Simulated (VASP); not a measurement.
All values below come from PBE GGA, VASP's PBE PAW potentials (set 64) (plane waves; VASP 6.6.1).

VASP input:

**KPOINTS**
```
Automatic mesh
0
Gamma
5 5 7
0 0 0
```

POSCAR:
```
VO2
4.3954210
  1.0000000000   0.0000000000   0.0000000000
  0.0000000000   1.0000000000   0.0000000000
  0.0000000000   0.0000000000   0.6754638520
V O
2 4
direct
  0.0000000000   0.0000000000   0.0000000000
  0.5000000000   0.5000000000   0.5000000000
  0.2996400000   0.2996400000   0.0000000000
  0.7003600000   0.7003600000   0.0000000000
  0.2003600000   0.7996400000   0.5000000000
  0.7996400000   0.2003600000   0.5000000000
```

INCAR:
```
# general
SYSTEM  = VO2
PREC    = Accurate
ENCUT   = 400
LREAL   = .FALSE.
LASPH   = .TRUE.

# electronic loop
EDIFF   = 1E-6
NELM    = 100
ALGO    = Normal
LMAXMIX = 4

# smearing
ISMEAR  = -1
SIGMA   = 0.1

# functional
GGA     = PE

# spin
ISPIN   = 2

# ions
ISIF    = 2

# output
LWAVE   = .FALSE.
LCHARG  = .FALSE.
LORBIT  = 11
```

POTCAR, in this order: V_sv O (PBE.64 set). Program: vasp_std. The INCAR's line for the spin-polarised start is left out here.

The run wrote:

**OUTCAR**
```
 ion  position               nearest neighbor table
   1  0.000  0.000  0.000-   3 1.86   4 1.86   5 1.94   6 1.94   5 1.94   6 1.94
   2  0.500  0.500  0.500-   5 1.86   6 1.86   3 1.94   4 1.94   3 1.94   4 1.94
   3  0.300  0.300  0.000-   1 1.86   2 1.94   2 1.94
   4  0.700  0.700  0.000-   1 1.86   2 1.94   2 1.94
   5  0.200  0.800  0.500-   2 1.86   1 1.94   1 1.94
   6  0.800  0.200  0.500-   2 1.86   1 1.94   1 1.94
  LATTYP: Found a simple tetragonal cell.
 ALAT       =     4.3954210000
 C/A-ratio  =     0.6754638520
 Subroutine PRICEL returns:
 Original cell was already a primitive cell.
 Subroutine GETGRP returns: Found 16 space group operations
The static configuration has the point symmetry D_2h.
 The point group associated with its full space group is D_4h.
The dynamic configuration has the point symmetry D_2h.
The overall configuration has the point symmetry D_2h.
 Subroutine INISYM returns: Found 16 space group operations
 Subroutine IBZKPT returns following result:
 Found     24 irreducible k-points:

 Following reciprocal coordinates:
            Coordinates               Weight
  0.000000  0.000000  0.000000      1.000000
  0.200000  0.000000  0.000000      4.000000
  0.400000  0.000000  0.000000      4.000000
  0.200000  0.200000  0.000000      4.000000
  0.400000  0.200000  0.000000      8.000000
  0.400000  0.400000  0.000000      4.000000
  0.000000  0.000000  0.142857      2.000000
  0.200000  0.000000  0.142857      8.000000
  0.400000  0.000000  0.142857      8.000000
  0.200000  0.200000  0.142857      8.000000
  0.400000  0.200000  0.142857     16.000000
  0.400000  0.400000  0.142857      8.000000
  0.000000  0.000000  0.285714      2.000000
  0.200000  0.000000  0.285714      8.000000
  0.400000  0.000000  0.285714      8.000000
  0.200000  0.200000  0.285714      8.000000
  0.400000  0.200000  0.285714     16.000000
...
```

OSZICAR:
```
       N       E                     dE             d eps       ncg     rms          rms(c)
DAV:   1     0.559237596535E+03    0.55924E+03   -0.24768E+04  3120   0.144E+03
DAV:   2    -0.195060688078E+02   -0.57874E+03   -0.55157E+03  3512   0.476E+02
DAV:   3    -0.671453658236E+02   -0.47639E+02   -0.47129E+02  3496   0.141E+02
DAV:   4    -0.679925434851E+02   -0.84718E+00   -0.84113E+00  3592   0.193E+01
DAV:   5    -0.680033059137E+02   -0.10762E-01   -0.10759E-01  3416   0.229E+00    0.506E+01
DAV:   6    -0.546866970217E+02    0.13317E+02   -0.10883E+02  3496   0.852E+01    0.220E+01
DAV:   7    -0.536908850024E+02    0.99581E+00   -0.49637E+01  3632   0.647E+01    0.218E+01
DAV:   8    -0.518277880324E+02    0.18631E+01   -0.48154E+00  3416   0.206E+01    0.527E+00
DAV:   9    -0.518207347638E+02    0.70533E-02   -0.71417E-01  3920   0.646E+00    0.193E+00
DAV:  10    -0.518045216855E+02    0.16213E-01   -0.82626E-02  3368   0.276E+00    0.795E-01
DAV:  11    -0.518024636297E+02    0.20581E-02   -0.19237E-02  3992   0.110E+00    0.216E-01
DAV:  12    -0.518030054877E+02   -0.54186E-03   -0.26333E-03  3752   0.352E-01    0.185E-01
DAV:  13    -0.518028818709E+02    0.12362E-03   -0.26046E-04  3576   0.178E-01    0.838E-02
DAV:  14    -0.518028748447E+02    0.70262E-05   -0.20195E-04  3728   0.145E-01    0.546E-02
DAV:  15    -0.518028849782E+02   -0.10133E-04   -0.34706E-05  3488   0.599E-02    0.245E-02
DAV:  16    -0.518028832762E+02    0.17019E-05   -0.68848E-06  3720   0.292E-02    0.897E-03
DAV:  17    -0.518028828742E+02    0.40207E-06   -0.11980E-06  2096   0.109E-02
   1 F= -.51802883E+02 E0= -.51730908E+02  d E =-.143949E+00  mag=     1.9969
```

### OUTCAR
```
------------------------ aborting loop because EDIFF is reached ----------------------------------------
  FORCE on cell =-STRESS in cart. coord.  units (eV):
  Direction    XX          YY          ZZ          XY          YZ          ZX
  --------------------------------------------------------------------------------------
  Total        3.2405107      3.2405107     -3.3061880      0.0000000      0.0000000      0.0000000
  in kB       90.5149857     90.5149857    -92.3495078      0.0000000      0.0000000      0.0000000
  external PRESSURE =      29.5601545 kB  Pullay stress =       0.0000000 kB
  volume of cell :       57.36
      direct lattice vectors                 reciprocal lattice vectors
     4.395421000  0.000000000  0.000000000     0.227509492  0.000000000  0.000000000
     0.000000000  4.395421000  0.000000000     0.000000000  0.227509492  0.000000000
     0.000000000  0.000000000  2.968948000     0.000000000  0.000000000  0.336819641
  FREE ENERGIE OF THE ION-ELECTRON SYSTEM (eV)
  ---------------------------------------------------
  free  energy   TOTEN  =       -51.8028828742 eV

  energy  without entropy=      -51.6589339949  energy(sigma->0) =      -51.73090843

 total charge

# of ion       s       p       d       tot
------------------------------------------
    1        2.292   6.352   2.927  11.572
    2        2.292   6.352   2.927  11.572
    3        1.600   3.510   0.000   5.110
    4        1.600   3.510   0.000   5.110
    5        1.600   3.510   0.000   5.110
    6        1.600   3.510   0.000   5.110
--------------------------------------------------
tot         10.985  26.745   5.855  43.585

 magnetization (x)

# of ion       s       p       d       tot
------------------------------------------
    1        0.015   0.013   1.023   1.051
    2        0.015   0.013   1.023   1.051
    3       -0.002  -0.050   0.000  -0.052
    4       -0.002  -0.050   0.000  -0.052
    5       -0.002  -0.050   0.000  -0.052
    6       -0.002  -0.050   0.000  -0.052
--------------------------------------------------
tot          0.023  -0.177   2.046   1.892
```
(Selected blocks of OUTCAR.)

At this cut-off the stress carries a Pulay error, which pulls relaxed volumes low. The run has a spin-polarised start. Other spin orders were not tried in this run.

The structure comes from a computed database's VO2 entry (P4_2/mnm); how it stands against other phases isn't given here. The cell was not relaxed at this level. The k-mesh is coarse (spacing up to 0.30 per Å, 2π included), so the numbers may not be converged in it.
